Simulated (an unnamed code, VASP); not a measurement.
## GaP in two plane-wave programs

One calculation is typed for both programs; each brings its own data sets. How far apart do they land? The cell is generated by rule, not measured, and may not be a known phase. The structure shown is the end of the unnamed-code relaxation below.

Main program and level: unnamed code; plane waves, with VASP 6.6.1 beside it; PBE.

## 1. Starting point

It takes space group F-43m (No. 216, cubic). The conventional cell has a = 5.508 Å, b = 5.508 Å, c = 5.508 Å, α = 90.00°, β = 90.00°, γ = 90.00°. Nearest to Ga lie 4 P at 2.38 to 2.39 Å. Nearest to P lie 4 Ga at 2.38 to 2.39 Å. Farther neighbours are not listed. That group holds within 0.01 Å; judged at 0.001 Å it is R3m (No. 160).

## 2. The unnamed code: relaxation, PBE

The unnamed code runs on its default PAW (the set named soft_2) files.

This run makes the geometry at which the two programs are then compared.

Input file input.yaml:

```yaml
crystal:
  lattice:
    - [3.896, 0.0, 0.0]
    - [-1.948, 3.3740349731, 0.0]
    - [0.0, 0.0, 9.543871488]
  atoms:
    - { symbol: Ga, position: [0.0, 0.0, 0.0] }
    - { symbol: P, position: [0.0, 0.0, 0.25] }
    - { symbol: Ga, position: [0.3333333333, 0.6666666667, 0.3333333333] }
    - { symbol: P, position: [0.3333333333, 0.6666666667, 0.5833333333] }
    - { symbol: Ga, position: [0.6666666667, 0.3333333333, 0.6666666667] }
    - { symbol: P, position: [0.6666666667, 0.3333333333, 0.9166666667] }
kpoints:
  mp_grid: { grid: [8, 8, 4] }
scf:
  occupations: { method: fixed }
  max_iter: 120
hamiltonian:
  xc: pbe
output: {}
relax:
  f_tol: 0.01
  max_steps: 40
  cell: { fix: [a, b, angles] }
```

Launch:

```sh
dft run input.yaml --threads 4 --pin off --max-ram 8192MiB --backend cpu --events-out ev --progress --plain --runs-dir out
```

Numbers of over 12 decimals in the logs are rounded to 6 here.

The program printed:

```text
Engine: dft, aarch64-unknown-linux-gnu
Pseudopotentials: kind: paw
Pseudopotential: Ga, paw, valence charge 13, recommended cutoff 420 eV (normal), Ga.paw
Pseudopotential: P, paw, valence charge 5, recommended cutoff 420 eV (normal), P.paw
Functional definition: PBE
  parameter kappa = 0.804
  parameter beta = 0.066725
  exchange = pbe_x(kappa = kappa, mu = beta*pi^2/3)
  correlation = pbe_c(beta = beta)
Crystal: 6 atoms, lattice volume = 125.456 Å³
Basis set: ecut = 420 eV, 2515 PW (Γ), exchange–correlation on 54×54×128 points (8 copies of the dense FFT grid, shifted against one another)
Bands: 33, of which v1, the nominal top of the filled ones, is band 27 counted from 1 (26 counted from 0)
Symmetry: 18 space group operations
Space group: R3m (ITA 160), of the structure as read, at distance tolerance 5.0e-5 Å
k-points: 35 of 256 (time reversal used)
Non-local potential: Ga, projectors of the file, l = 0: 2, l = 1: 2, l = 2: 3, l = 3: 1
Non-local potential: P, projectors of the file, l = 0: 2, l = 1: 2, l = 2: 2
PAW form: soft (Blöchl's): semilocal exchange-correlation on the pseudo side does not see the compensation charge
PAW one-centre angular grid: Ga, 590 points (default); XC on 64 Gauss nodes
PAW one-centre angular grid: P, 110 points (default); XC on 64 Gauss nodes
Initial density: superposition of atomic densities (neutral atoms: chi_scale 0, normalization atom), corrected by the library's trained network
Initial wavefunctions: pseudopotential atomic-orbital guess
Functional: x = pbe(κ = 0.804, μ = 0.219515), c = pbe(β = 0.066725)
SCF iter   1: F=—  HF=-13618.681056 eV  |F-HF|=—  |Δ(HF+E_count)|=         —  Δρ=1.46e-3  dr2=4.43e-3  ethr=1.77e-3  ⟨swp⟩=5.4  Hψ=4333  notcnv=0  defer=111
preconditioner: auto → Resta (q_TF=auto, 2.371 Å⁻¹)  ε∞=4.1  [insulator: Δε(μ)=1.559 eV  Ē_g=13.812 eV  n_scr=36 (ndim 8)  ℏωp=24.4 eV  f_vac=0.017  ε∞_Penn≈4.1]
SCF iter   2: F=—  HF=-13618.675607 eV  |F-HF|=—  |Δ(HF+E_count)|=   5.45e-3  Δρ=1.01e-3  dr2=1.35e-3  ethr=8.21e-6  ⟨swp⟩=3.0  Hψ=2640  notcnv=0  defer=134
SCF iter   3: F=—  HF=-13618.675531 eV  |F-HF|=—  |Δ(HF+E_count)|=   7.65e-5  Δρ=4.22e-4  dr2=3.86e-4  ethr=2.50e-6  ⟨swp⟩=2.0  Hψ=2114  notcnv=0  defer=99
automatic band count: iteration 3 solves 32 bands in place of 33: the levels show a gap, and the empty bands left out lie too high to hold charge; the band table lists the bands solved (type scf.n_extra_bands for more)
SCF iter   4: F=—  HF=-13618.675669 eV  |F-HF|=—  |Δ(HF+E_count)|=   1.38e-4  Δρ=1.82e-4  dr2=4.34e-5  ethr=7.14e-7  ⟨swp⟩=2.0  Hψ=1563  notcnv=0  defer=100
SCF iter   5: F=—  HF=-13618.675723 eV  |F-HF|=—  |Δ(HF+E_count)|=   5.38e-5  Δρ=4.46e-5  dr2=3.25e-6  ethr=8.04e-8  ⟨swp⟩=2.0  Hψ=2038  notcnv=0  defer=82
SCF iter   6: F=-13618.675730 eV  HF=-13618.675729 eV  |F-HF|=4.55e-8  |Δ(HF+E_count)|=   6.77e-6  Δρ=1.17e-5  dr2=9.28e-8  ethr=1.85e-10  ⟨swp⟩=4.1  Hψ=5158  notcnv=0
SCF 1 converged in 6 iterations: F = -13618.675730 eV  dr2 = 9.28e-8
  greatest PAW one-centre occupation: 0.994 electrons in one spin orbital (limit 2), on the Ga atom at site 4 (counted from 0), in its partial waves of l = 2
relax step   1: F+E_penalty+E_count = -13618.67572950 eV  Δ(F+E_penalty+E_count) = +0.000e0 eV  max|allowed force component| = 1.718e-4 eV/Å  Δτ_max = 0.0000 Å  P = -0.157 GPa  Ω = 125.456 Å³  fix = [a, b, alpha, beta, gamma]  reactions: a -0.146, b -0.146 GPa  (6 SCF iters, dr2 threshold 1.00e-7 eV, accepted)
[...]
relax step   2: F+E_penalty+E_count = -13618.67583393 eV  Δ(F+E_penalty+E_count) = -1.044e-4 eV  max|allowed force component| = 3.819e-3 eV/Å  Δτ_max = 0.0006 Å  P = -0.077 GPa  Ω = 125.326 Å³  energy of the carried Pulay correction = +3.125e-5 eV  fix = [a, b, alpha, beta, gamma]  reactions: a -0.105, b -0.105 GPa  (4 SCF iters, dr2 threshold 7.91e-8 eV, accepted)
[...]
relax step   3: F+E_penalty+E_count = -13618.67580629 eV  Δ(F+E_penalty+E_count) = +2.764e-5 eV  max|allowed force component| = 3.814e-3 eV/Å  Δτ_max = 0.0000 Å  P = -0.077 GPa  Ω = 125.326 Å³  fix = [a, b, alpha, beta, gamma]  reactions: a -0.105, b -0.105 GPa  stress off target by 1.99e-2 GPa on what of the cell is left free  SCF on the basis re-selected at this cell (its energy is not comparable with the rows above)  (5 SCF iters)
basis re-selected at this cell: Δ(F+E_penalty+E_count) = +2.764e-5 eV, ΔP = -0.000 GPa vs the last step (what re-selecting the basis moved, of the pressure what is left beyond the Pulay correction that the steps carried, after the strain that the cell walked since its last selection, with what the two solves' SCF thresholds leave and, on support functions, any second-order correction that the steps lacked; it is no m [...]
SCF converged after 5 iterations
Free energy (F): -13618.675806 eV
Harris-Foulkes:  -13618.675806 eV  (|F-HF|=4.91e-11)
Internal energy: -13618.675806 eV  (E = F + TS)
E sigma→0 (E₀):  -13618.675806 eV
Fermi energy:    6.699491 eV
--- Per-component energies (eV) ---
  E_band       = -191.895295
  E_kinetic    = 556.011316
  E_local      = -6664.431759  (includes V_loc(G=0)·N_el)
  E_nonlocal   = 1376.469176
  E_hartree    = 3076.643328
  E_xc         = -390.865302
  E_vxc        = -355.138660  (∫ρ·V_xc dr)
  E_paw        = -7675.667576  (= ΣΔE_a)
  E_vpaw       = -1258.092302  (= ΣTr[D̂ρ^β])
  E_aug_tail   = -0.000285  (compensation charges beyond the density's cutoff)
  E_ewald      = -3896.834704
  E_smearing   = -0.000000  (= −TS)
  E_closure    = 0.000000  (closes the sum)
  Σ components = -13618.675806   (vs F -13618.675806, Δ=0.00e0)
--- Forces (eV/Å), atoms counted from 1 ---
  atom   1  Ga    -0.00000000    -0.00000000     0.00381370
  atom   2  P      0.00000000     0.00000000    -0.00381344
  atom   3  Ga    -0.00000000    -0.00000000     0.00381370
  atom   4  P      0.00000000     0.00000000    -0.00381344
  atom   5  Ga    -0.00000000    -0.00000000     0.00381370
  atom   6  P     -0.00000000     0.00000000    -0.00381344
  max |Σ_I F_I| component: 7.76e-7 eV/Å
--- Stress (GPa, compression-positive) ---
       -0.105190       0.000000      -0.000000
        0.000000      -0.105190      -0.000000
       -0.000000      -0.000000      -0.019854
  P = ⅓ Tr σ = -0.0767 GPa (-0.767 kbar)
--- Relaxed structure (2 steps of the walk, 2 accepted, 1 SCFs on fresh bases) ---
  F+E_penalty+E_count = -13618.67580629 eV   max|allowed force component| = 3.814e-3 eV/Å   (the final SCF, on the basis selected at the relaxed cell)
  cell:  # Å, volume = 125.3257 Å³
    - [3.896000, 0, 0]
    - [-1.948000, 3.374035, 0]
    - [0, 0, 9.533920]
  atoms:
    - { symbol: Ga, position: [0, 0, -6.553617093936621e-5] }
    - { symbol: P, position: [0, 0, 0.250066] }
    - { symbol: Ga, position: [0.333333, 0.666667, 0.333268] }
    - { symbol: P, position: [0.333333, 0.666667, 0.583399] }
    - { symbol: Ga, position: [0.666667, 0.333333, 0.666601] }
    - { symbol: P, position: [0.666667, 0.333333, 0.916732] }
```

The job ended after 7.8 s (4 threads of Arm Neoverse V1, shared host; peak memory 0.45 GiB).

The column dr2 measures how far the density is from self-consistency, as an energy; F and HF (Harris–Foulkes) agree once it is small.

## 3. VASP: single point, PBE

The same cell, functional and mesh now go to VASP, with its own data sets.

Lines of VASP's logs that name or quote its potential files are left out.

Input file INCAR:

```
SYSTEM = GaP
PREC = Accurate
ENCUT = 500
EDIFF = 1E-06
NELM = 120
ISMEAR = 0
SIGMA = 0.01
LREAL = .FALSE.
ALGO = Normal
GGA = PE
NBANDS = 33
LORBIT = 11
LWAVE = .FALSE.
LCHARG = .FALSE.
ISIF = 2
LASPH = .TRUE.
GGA_COMPAT = .FALSE.
EFERMI = MIDGAP
KPAR = 2
```

Input file POSCAR:

```
GaP
1.0
    3.8960000000      0.0000000000      0.0000000000
   -1.9480000000      3.3740349731      0.0000000000
    0.0000000000      0.0000000000      9.5339195817
Ga P
3 3
Direct
    0.0000000000      0.0000000000      0.9999344638
    0.3333333333      0.6666666667      0.3332677972
    0.6666666667      0.3333333333      0.6666011305
    0.0000000000      0.0000000000      0.2500655362
    0.3333333333      0.6666666667      0.5833988695
    0.6666666667      0.3333333333      0.9167322028
```

Input file KPOINTS:

```
Automatic mesh
0
Gamma
8 8 4
0 0 0
```

Potentials, in the order of the species: Ga_d and P (PBE family, release 64).

Launch:

```sh
mpirun -np 2 vasp_std
```

The program printed:

```text
[banner, memory and clock lines left out]
running    2 mpi-ranks, on    1 nodes
 distrk:  each k-point on    1 cores,    2 groups
 distr:  one band on    1 cores,    1 groups

 POSCAR found type information on POSCAR GaP
 POSCAR found :  2 types and       6 ions
 LDA part: xc-table for (Slater+PW92), standard interpolation
 POSCAR, INCAR and KPOINTS ok, starting setup
 FFT: planning ... GRIDC
 FFT: planning ... GRID_SOFT
 FFT: planning ... GRID
 WAVECAR not read
 entering main loop
       N       E                     dE             d eps       ncg     rms          rms(c)
DAV:   1     0.408500889447E+03    0.40850E+03   -0.25256E+04  2431   0.234E+03
DAV:   2     0.290422770740E+02   -0.37946E+03   -0.36993E+03  2486   0.529E+02
DAV:   3    -0.254831189927E+02   -0.54525E+02   -0.53411E+02  2697   0.153E+02
DAV:   4    -0.280970339178E+02   -0.26139E+01   -0.26043E+01  2941   0.344E+01
DAV:   5    -0.281578622657E+02   -0.60828E-01   -0.60781E-01  3240   0.498E+00    0.716E+00
DAV:   6    -0.274410192878E+02    0.71684E+00   -0.16001E+00  3288   0.147E+01    0.444E+00
DAV:   7    -0.273799828546E+02    0.61036E-01   -0.70288E-01  2834   0.373E+00    0.164E+00
DAV:   8    -0.273801684727E+02   -0.18562E-03   -0.12653E-01  3021   0.406E+00    0.229E-01
DAV:   9    -0.273795495037E+02    0.61897E-03   -0.16087E-02  3213   0.200E+00    0.899E-02
DAV:  10    -0.273797713721E+02   -0.22187E-03   -0.16276E-03  2989   0.312E-01    0.444E-02
DAV:  11    -0.273800371070E+02   -0.26573E-03   -0.47085E-04  3068   0.110E-01    0.324E-02
DAV:  12    -0.273800420539E+02   -0.49469E-05   -0.27859E-05  3316   0.465E-02    0.198E-02
DAV:  13    -0.273800400865E+02    0.19675E-05   -0.22071E-05  3150   0.491E-02    0.576E-03
DAV:  14    -0.273800403506E+02   -0.26416E-06   -0.13578E-06  2352   0.639E-03
   1 F= -.27380040E+02 E0= -.27380040E+02  d E =0.000000E+00
```

From OUTCAR (step 3):

```text
ion  position               nearest neighbor table
   1  0.000  0.000  1.000-   4 2.38   6 2.39   6 2.39   6 2.39
   2  0.333  0.667  0.333-   5 2.38   4 2.39   4 2.39   4 2.39
   3  0.667  0.333  0.667-   6 2.38   5 2.39   5 2.39   5 2.39
   4  0.000  0.000  0.250-   1 2.38   2 2.39   2 2.39   2 2.39
   5  0.333  0.667  0.583-   2 2.38   3 2.39   3 2.39   3 2.39
   6  0.667  0.333  0.917-   3 2.38   1 2.39   1 2.39   1 2.39

  LATTYP: Found a hexagonal cell.
 ALAT       =     3.8960000000
 C/A-ratio  =     2.4471046154

 Subroutine GETGRP returns: Found  6 space group operations
 (whereof  6 operations were pure point group operations)

The static configuration has the point symmetry C_3v.

 Found     35 irreducible k-points:

   k-points           NKPTS =     35   k-points in BZ     NKDIM =     35   number of bands    NBANDS=     33

   dimension x,y,z NGX =    28 NGY =   28 NGZ =   70
   dimension x,y,z NGXF=    56 NGYF=   56 NGZF=  140

   ENCUT  =  500.0 eV  36.75 Ry    6.06 a.u.   7.10  7.10 17.38*2*pi/ulx,y,z

   NELECT =      54.0000    total number of electrons

 k-points in reciprocal lattice and weights: Automatic mesh
   0.00000000  0.00000000  0.00000000       0.004
   0.12500000  0.00000000  0.00000000       0.023
   0.25000000  0.00000000  0.00000000       0.023
   0.37500000  0.00000000  0.00000000       0.023
   0.50000000  0.00000000  0.00000000       0.012
   0.12500000  0.12500000  0.00000000       0.023
   0.25000000  0.12500000  0.00000000       0.047
   0.37500000  0.12500000  0.00000000       0.047
   0.25000000  0.25000000  0.00000000       0.023
[...]
0.25000000  0.25000000  0.50000000       0.023
   0.37500000  0.25000000  0.50000000       0.023

 average (electrostatic) potential at core
       1 -65.6684       2 -65.6685       3 -65.6685       4 -83.7013       5 -83.7014
       6 -83.7013

 E-fermi :   5.1222

 k-point     1 :       0.0000    0.0000    0.0000
  band No.  band energies     occupation
    ...
     23       3.4636      2.00000
     24       3.4636      2.00000
     25       4.3329      2.00000
     26       4.3329      2.00000
     27       4.3419      2.00000
     28       5.9031      0.00000
     29       6.1250      0.00000
     30       6.1250      0.00000
     31       8.2289      0.00000
     32       8.2289      0.00000
    ...

 k-point     2 :       0.1250    0.0000    0.0000
  band No.  band energies     occupation
    ...
     23       2.9033      2.00000
     24       2.9693      2.00000
     25       3.5017      2.00000
     26       4.0157      2.00000
     27       4.1352      2.00000
     28       6.7179      0.00000
     29       6.9735      0.00000
     30       7.0305      0.00000
     31       8.2056      0.00000
     32       8.6911      0.00000
    ...

 k-point     3 :       0.2500    0.0000    0.0000
  band No.  band energies     occupation
    ...
     23       1.7415      2.00000
     24       2.3604      2.00000
     25       3.1820      2.00000
     26       3.4310      2.00000
     27       3.5427      2.00000
     28       6.7355      0.00000
     29       6.9578      0.00000
     30       7.4390      0.00000
     31       8.2685      0.00000
     32       8.4491      0.00000
    ...

  Total       -0.0895263     -0.0895263     -0.0228006     -0.0000000      0.0000000     -0.0000000
  in kB       -1.1445136     -1.1445136     -0.2914848     -0.0000000      0.0000000     -0.0000000
  external PRESSURE =      -0.8601707 kB  Pullay stress =       0.0000000 kB

  energy-cutoff  :      500.00
  volume of cell :      125.33
      direct lattice vectors                 reciprocal lattice vectors
     3.896000000  0.000000000  0.000000000     0.256673511  0.148190521  0.000000000
    -1.948000000  3.374034973  0.000000000     0.000000000  0.296381042  0.000000000
     0.000000000  0.000000000  9.533919582     0.000000000  0.000000000  0.104888655

 POSITION                                       TOTAL-FORCE (eV/Angst)
 -----------------------------------------------------------------------------------
      0.00000      0.00000      9.53329        -0.000000     -0.000000      0.003862
     -0.00000      2.24936      3.17735         0.000000      0.000000      0.003862
      1.94800      1.12468      6.35532         0.000000      0.000000      0.003862
      0.00000      0.00000      2.38410        -0.000000      0.000000     -0.003862
     -0.00000      2.24936      5.56208        -0.000000     -0.000000     -0.003862
      1.94800      1.12468      8.74005        -0.000000     -0.000000     -0.003862
 -----------------------------------------------------------------------------------
    total drift:                               -0.000002      0.000001     -0.000080

  FREE ENERGIE OF THE ION-ELECTRON SYSTEM (eV)
  ---------------------------------------------------
  free  energy   TOTEN  =       -27.3800403506 eV

  energy  without entropy=      -27.3800403506  energy(sigma->0) =      -27.38004035

 total charge
# of ion       s       p       d       tot
------------------------------------------
    1        0.860   0.815  10.006  11.680
    2        0.860   0.815  10.006  11.680
    3        0.860   0.815  10.006  11.680
    4        1.023   1.505   0.000   2.528
    5        1.023   1.505   0.000   2.528
    6        1.023   1.505   0.000   2.528
--------------------------------------------------
tot          5.647   6.959  30.017  42.624

[... 3 further parts left out ...]
```

The run ends at a pressure of -0.09 GPa, with forces up to 0.0039 eV/Å.

## 4. Differences

Known differences besides the potentials themselves: fixed occupations in the unnamed code, narrow Gaussian smearing in VASP; the cutoff is 420 eV in the unnamed code and 500 eV in VASP; the unnamed code's pressure holds a Pulay correction, VASP's none. Total energies have different zeros and are not compared.

The two programs side by side:

```
              quantity  unnamed  VASP  difference
        pressure (GPa)   -0.08  -0.09       +0.01
gap on the k mesh (eV)   1.563  1.560      +0.002
```

A gap on the mesh is an upper bound, since the band edges may lie between its points.

## 5. Outcome

- difference in gap on the k mesh (single point, PBE): 0.0022 eV

What this shows: The difference in gap on the k mesh is 0.0022 eV (single point, PBE), within the 0.08 eV picked in this series as the mark of a large difference. How closely two codes agree says nothing of how well the functional describes the real material.

[Lines on the potential files, build, host, timing and source positions are cut from VASP's logs without a mark.]

[Logs are printed without paths, hosts, clocks, repeated set-up lines and the standing remarks that a program may print on its own settings, such as how far it seeks lower states.]

[Hosts, paths, dates, database ids (printed as entryN), source tags and the programs' standing remarks are cut or masked in the printed files.]

[VASP runs that did not converge can be left out without a line of their own.]
